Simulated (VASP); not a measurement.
# RbSi (P4/mmm) in VASP: relaxation of cell and atoms with PBE

Aim: the relaxation of cell and atoms of RbSi with PBE.

Everything below comes from runs of VASP 6.6.1. Logs are shortened: lines on timing, memory, paths and dates and some standing lists are left out, and cuts for length are marked.

**1. The cell of the first run**

It takes space group P4/mmm (No. 123, tetragonal). The conventional cell has a = 3.787 Å, b = 3.787 Å, c = 4.021 Å, α = 90.00°, β = 90.00°, γ = 90.00°. Rb (site symmetry 4/mmm) has 8 Si at 3.35 Å and 6 Rb at 3.79 to 4.02 Å within 4.4 Å. Si (site symmetry 4/mmm) has 8 Rb at 3.35 Å and 6 Si at 3.79 to 4.02 Å within 4.4 Å.

The cell was generated, and may not be a known phase.

**2. Relaxation of cell and atoms, PBE**

File INCAR:

```
SYSTEM = RbSi
  PREC = Accurate
  ENCUT = 600
  EDIFF = 1E-7
  ISMEAR = 0
  SIGMA = 0.1
  LREAL = .FALSE.
  LASPH = .TRUE.
  NELM = 100
  ALGO = Normal
  ISIF = 3
  LWAVE = .FALSE.
  LCHARG = .FALSE.
  GGA = PE
  IBRION = 2
  NSW = 100
  EDIFFG = -0.01
```

File KPOINTS:

```
regular mesh
0
G
  14 14 14
  0 0 0
```

File POSCAR:

```
RbSi
1.0
    3.7867219500      0.0000000000      0.0000000000
    0.0000000000      3.7867219500      0.0000000000
    0.0000000000      0.0000000000      4.0208194700
Rb Si
1 1
Direct
    0.5000000000      0.5000000000      0.5000000000
    0.0000000000      0.0000000000      0.0000000000
```

Potentials or basis: VASP PAW PBE potentials, release 64 (Rb_sv, Si).

Started as:

```sh
$ cat potpaw_PBE.64/Rb_sv/POTCAR potpaw_PBE.64/Si/POTCAR > POTCAR
$ mpirun -np 1 vasp_std > vasp.out
```

OUTCAR:

```text
SYSTEM = RbSi
   PREC = Accurate
   ENCUT = 600
   EDIFF = 1E-7
   ISMEAR = 0
   LREAL = .FALSE.
   LASPH = .TRUE.
   NELM = 100
   ISIF = 3
   GGA = PE
   IBRION = 2
   NSW = 100
   EDIFFG = -0.01

 ion  position               nearest neighbor table
   1  0.500  0.500  0.500-   2 3.35   2 3.35   2 3.35   2 3.35   2 3.35   2 3.35   2 3.35   2 3.35

   2  0.000  0.000  0.000-   1 3.35   1 3.35   1 3.35   1 3.35   1 3.35   1 3.35   1 3.35   1 3.35

  LATTYP: Found a simple tetragonal cell.
 ALAT       =     3.7867219500
 C/A-ratio  =     1.0618206256

  Lattice vectors:

 A1 = (   3.7867219500,   0.0000000000,   0.0000000000)
 A2 = (   0.0000000000,   3.7867219500,   0.0000000000)
 A3 = (   0.0000000000,   0.0000000000,   4.0208194700)

Analysis of symmetry for initial positions (statically):
=====================================================================
 Subroutine PRICEL returns:
 Original cell was already a primitive cell.

 Routine SETGRP: Setting up the symmetry group for a
 simple tetragonal supercell.

 Subroutine GETGRP returns: Found 16 space group operations
 (whereof 16 operations were pure point group operations)
 out of a pool of 16 trial point group operations.

The static configuration has the point symmetry D_4h.

Analysis of symmetry for dynamics (positions and initial velocities):
=====================================================================
 Subroutine PRICEL returns:
 Original cell was already a primitive cell.

 Routine SETGRP: Setting up the symmetry group for a
 simple tetragonal supercell.

 Subroutine GETGRP returns: Found 16 space group operations
 (whereof 16 operations were pure point group operations)
 out of a pool of 16 trial point group operations.

The dynamic configuration has the point symmetry D_4h.

 Subroutine INISYM returns: Found 16 space group operations
 (whereof 16 operations are pure point group operations),
 and found     1 'primitive' translations

----------------------------------------------------------------------------------------

                                     Primitive cell

  volume of cell :      57.6556

  direct lattice vectors                    reciprocal lattice vectors
     3.786721950  0.000000000  0.000000000     0.264080652  0.000000000  0.000000000
     0.000000000  3.786721950  0.000000000     0.000000000  0.264080652  0.000000000
     0.000000000  0.000000000  4.020819470     0.000000000  0.000000000  0.248705521

  length of vectors
     3.786721950  3.786721950  4.020819470     0.264080652  0.264080652  0.248705521

  position of ions in fractional coordinates (direct lattice)
     0.500000000  0.500000000  0.500000000
     0.000000000  0.000000000  0.000000000

  ion indices of the primitive-cell ions
   primitive index   ion index
                 1           1
                 2           2

----------------------------------------------------------------------------------------

 KPOINTS: regular mesh

Automatic generation of k-mesh.
 Grid dimensions read from file:
 generate k-points for:   14   14   14

 Generating k-lattice:

  Cartesian coordinates                     Fractional coordinates (reciprocal lattice)
     0.018862904  0.000000000  0.000000000     0.071428571  0.000000000  0.000000000
     0.000000000  0.018862904  0.000000000     0.000000000  0.071428571  0.000000000
     0.000000000  0.000000000  0.017764680     0.000000000  0.000000000  0.071428571

  Length of vectors
     0.018862904  0.018862904  0.017764680

  Shift w.r.t. Gamma in fractional coordinates (k-lattice)
     0.000000000  0.000000000  0.000000000

 Subroutine IBZKPT returns following result:
 ===========================================

 Found    288 irreducible k-points:

 Following reciprocal coordinates:
            Coordinates               Weight
  0.000000  0.000000  0.000000      1.000000
  0.071429  0.000000  0.000000      4.000000
  0.142857  0.000000  0.000000      4.000000
  0.214286  0.000000  0.000000      4.000000
  0.285714  0.000000  0.000000      4.000000
  0.357143  0.000000  0.000000      4.000000
[... 16 lines left out ...]
  0.285714  0.214286  0.000000      8.000000
  0.357143  0.214286  0.000000      8.000000
 [... further k-points ...]
   k-points           NKPTS =    288   k-points in BZ     NKDIM =    288   number of bands    NBANDS=     10
   number of dos      NEDOS =    301   number of ions     NIONS =      2
   total plane-waves  NPLWV =  28800
   dimension x,y,z NGX =    30 NGY =   30 NGZ =   32
   dimension x,y,z NGXF=    60 NGYF=   60 NGZF=   64
   ions per type =               1   1
   NGX,Y,Z   is equivalent  to a cutoff of  13.17, 13.17, 13.23 a.u.
   NGXF,Y,Z  is equivalent  to a cutoff of  26.34, 26.34, 26.46 a.u.
 SYSTEM =  RbSi
   PREC   = accura    normal or accurate (medium, high low for compatibility)
   ISTART =      0    job   : 0-new  1-cont  2-samecut
   ICHARG =      2    charge: 1-file 2-atom 10-const
   ISPIN  =      1    spin polarized calculation?
   LNONCOLLINEAR =      F non collinear calculations
   LSORBIT =      F    spin-orbit coupling
   LASPH  =      T    aspherical Exc in radial PAW
   ENCUT  =  600.0 eV  44.10 Ry    6.64 a.u.   7.56  7.56  8.03*2*pi/ulx,y,z
   NELM   =    100;   NELMIN=  2; NELMDL= -5     # of ELM steps
   EDIFF  = 0.1E-06   stopping-criterion for ELM
   LREAL  =      F    real-space projection
   EDIFFG = -.1E-01   stopping-criterion for IOM
   NSW    =    100    number of steps for IOM
   IBRION =      2    ionic relax: 0-MD 1-quasi-New 2-CG
   NFREE  =      1    steps in history (QN), initial steepest desc. (CG)
   ISIF   =      3    stress and relaxation
   ISYM   =      2    0-nonsym 1-usesym 2-fastsym
   POTIM  = 0.5000    time-step for ionic-motion
   TEBEG  =    0.0;   TEEND  =   0.0 temperature during run
   PSTRESS=    0.0 pullay stress
   NELECT =      13.0000    total number of electrons
   NUPDOWN=      -1.0000    fix difference up-down
   EMIN   =  10.00;   EMAX   =-10.00  energy-range for DOS
   EFERMI =   0.00;   METHOD = LEGACY
   ISMEAR =     0;   SIGMA  =   0.10  broadening in eV -4-tet -1-fermi 0-gaus
   EFERMI_NEDOS =   21; number of points for ismear=-14 and -15
   IALGO  =     38    algorithm
   IMIX   =      4    mixing-type and parameters
     AMIX     =   0.40;   BMIX     =  1.00
     AMIX_MAG =   1.60;   BMIX_MAG =  1.00
  volume/ion in A,a.u.               =      28.83       194.54
  Fermi-wavevector in a.u.,A,eV,Ry     =   0.996419  1.882960 13.508565  0.992851
  Thomas-Fermi vector in A             =   2.128506
   LORBIT       =      0    0 simple, 1 ext, 2 COOP (PROOUT), +10 PAW based schemes
   GGA     = PE    functional components
   LHFCALC =     F    Hartree Fock is set to
   AEXX    =    0.0000 exact exchange contribution
   IVDW    =     0    specifies the selected vdW correction
   LEPSILON=     F    determine dielectric tensor
   LRPA    =     F    only Hartree local field effects (RPA)
 conjugate gradient relaxation of ions
 non-spin polarized calculation
 Gauss-broadening in eV      SIGMA  =   0.10
  energy-cutoff  :      600.00
  volume of cell :       57.66
 maximum number of plane-waves:      1948
   NGX = 15   NGY = 15   NGZ = 17

--------------------------------------- Ionic step        1  -------------------------------------------

 number of electron      13.0000000 magnetization

 Free energy of the ion-electron system (eV)
  ---------------------------------------------------
  ext. energy  EPLUGINS =         0.00000000
  ---------------------------------------------------
  free energy    TOTEN  =        -4.48967446 eV

  energy without entropy =       -4.48208587  energy(sigma->0) =       -4.48588017

------------------------ aborting loop because EDIFF is reached ----------------------------------------

  FORCE on cell =-STRESS in cart. coord.  units (eV):
  Direction    XX          YY          ZZ          XY          YZ          ZX
  --------------------------------------------------------------------------------------
  -------------------------------------------------------------------------------------
  Total        1.4133090      1.4133090      1.5775014      0.0000000      0.0000000     -0.0000000
  in kB       39.2741062     39.2741062     43.8368087      0.0000000      0.0000000     -0.0000000
  external PRESSURE =      40.7950070 kB  Pullay stress =       0.0000000 kB
[... 89 lines left out ...]
  FREE ENERGIE OF THE ION-ELECTRON SYSTEM (eV)
  ---------------------------------------------------
  free  energy   TOTEN  =        -4.6060972757 eV

  energy  without entropy=       -4.5971771459  energy(sigma->0) =       -4.60163721

[... ionic steps 4 to 20 ...]

--------------------------------------- Ionic step       21  -------------------------------------------

 number of electron      12.9999999 magnetization

------------------------ aborting loop because EDIFF is reached ----------------------------------------

  FORCE on cell =-STRESS in cart. coord.  units (eV):
  Direction    XX          YY          ZZ          XY          YZ          ZX
  --------------------------------------------------------------------------------------
  -------------------------------------------------------------------------------------
  Total       -0.0717445     -0.0717445      0.1288457      0.0000000     -0.0000000     -0.0000000
  in kB       -1.9675876     -1.9675876      3.5335850      0.0000000     -0.0000000     -0.0000000
  external PRESSURE =      -0.1338634 kB  Pullay stress =       0.0000000 kB
[... 57 lines left out ...]
  energy  without entropy=       -4.8376202621  energy(sigma->0) =       -4.84303654

--------------------------------------- Ionic step       23  -------------------------------------------

 number of electron      12.9999999 magnetization

 Free energy of the ion-electron system (eV)
  ---------------------------------------------------
  ext. energy  EPLUGINS =         0.00000000
  ---------------------------------------------------
  free energy    TOTEN  =        -4.84847021 eV

  energy without entropy =       -4.83769781  energy(sigma->0) =       -4.84308401

 E-fermi :   2.9108     XC(G=0):  -8.7801

 val. band max:        2.8989584826   @ k =   0.4286   0.3571   0.1429
 cond. band min:       2.9147034500   @ k =   0.3571   0.2857   0.2857
 fundamental gap:      0.0157449674
 Fermi energy:         2.9107741432

 k-point     1 :       0.0000    0.0000    0.0000
  band No.  band energies     occupation
      1     -25.1231      2.00000
      2      -9.1659      2.00000
      3      -8.2145      2.00000
      4      -8.2145      2.00000
      5      -5.1768      2.00000
      6       2.2711      2.00000
      7       3.9561      0.00000
      8       6.3679      0.00000
      9       7.4220      0.00000
     10       7.4220      0.00000
[... 287 lines left out ...]
 k-point    24 :       0.3571    0.2143    0.0000
  band No.  band energies     occupation
      1     -24.7950      2.00000
      2      -9.8721      2.00000
      3      -8.8886      2.00000
      4      -8.7149      2.00000
      5      -3.0845      2.00000
      6       1.9608      2.00000
      7       2.7190      1.99331
      8       4.8566      0.00000
      9       6.7086      0.00000
     10       7.7143      0.00000

 [... further k-points ...]

------------------------ aborting loop because EDIFF is reached ----------------------------------------

  FORCE on cell =-STRESS in cart. coord.  units (eV):
  Direction    XX          YY          ZZ          XY          YZ          ZX
  --------------------------------------------------------------------------------------
  -------------------------------------------------------------------------------------
  Total        0.0063393      0.0063393      0.0143677      0.0000000     -0.0000000     -0.0000000
  in kB        0.1752534      0.1752534      0.3972020      0.0000000     -0.0000000     -0.0000000
  external PRESSURE =       0.2492363 kB  Pullay stress =       0.0000000 kB
[... 17 lines left out ...]
  FREE ENERGIE OF THE ION-ELECTRON SYSTEM (eV)
  ---------------------------------------------------
  free  energy   TOTEN  =        -4.8484702092 eV

  energy  without entropy=       -4.8376978114  energy(sigma->0) =       -4.84308401

 reached required accuracy - stopping structural energy minimisation
```

It took 23 min on 1 thread of AMD EPYC 9R14 (Zen 4), shared host; peak memory 0.33 GiB.

What came out:

* Free energy: -4.8485 eV
* Relaxed volume: 28.98 Å³/atom
* Relaxed cell: a = 3.201 Å, b = 3.201 Å, c = 5.658 Å, α = 90.00°, β = 90.00°, γ = 90.00°
* Space group after relaxing (to 0.1 Å): P4/mmm (No. 123)
* Energy gained by relaxing: 179.4 meV/atom
* Ionic steps: 23
* Pressure after relaxing: 0.0 GPa
* Band gap on the k mesh: zero (an odd number of electrons rules out a gap without spin polarisation)

The path:
```tsv
step	energy change (eV)	largest force (eV/Å)	pressure (GPa)	volume (Å³)
1	0.0000	0.0000	4.08	57.66
2	-0.1022	0.0000	1.30	64.00
3	-0.1164	0.0000	-0.48	70.77
4	-0.1198	0.0000	-0.04	68.76
5	-0.1198	0.0000	0.01	68.53
6	-0.1199	0.0000	0.01	68.52
7	-0.1201	0.0000	0.01	68.51
8	-0.1206	0.0000	0.00	68.47
9	-0.1220	0.0000	0.00	68.38
10	-0.1265	0.0000	-0.01	68.15
11	-0.1463	0.0000	-0.05	67.47
12	-0.2316	0.0000	-0.43	65.32
13	-0.2808	0.0000	-1.02	58.35
14	-0.3202	0.0000	-0.81	63.20
15	-0.3466	0.0000	-1.08	60.93
16	-0.3458	0.0000	-1.01	61.78
17	-0.3471	0.0000	-1.03	61.55
18	-0.3510	0.0000	-0.83	60.89
19	-0.3570	0.0000	-0.21	59.05
20	-0.3573	0.0000	-0.02	58.55
21	-0.3579	0.0000	-0.01	58.42
22	-0.3588	0.0000	0.02	58.02
23	-0.3588	0.0000	0.02	57.95
```

Final structure:
```yaml
crystal:
  lattice:
    - [3.20058, 0.00000, 0.00000]
    - [0.00000, 3.20058, 0.00000]
    - [0.00000, 0.00000, 5.65756]
  atoms:
    - { symbol: Rb, position: [0.50000, 0.50000, 0.50000] }
    - { symbol: Si, position: [0.00000, 0.00000, 0.00000] }
```

Caveat: a cell axis changed by over 15 % at a fixed basis, so the end point is rough; an odd number of electrons without spin polarisation forces a metal; a magnetic or distorted state may lie lower.
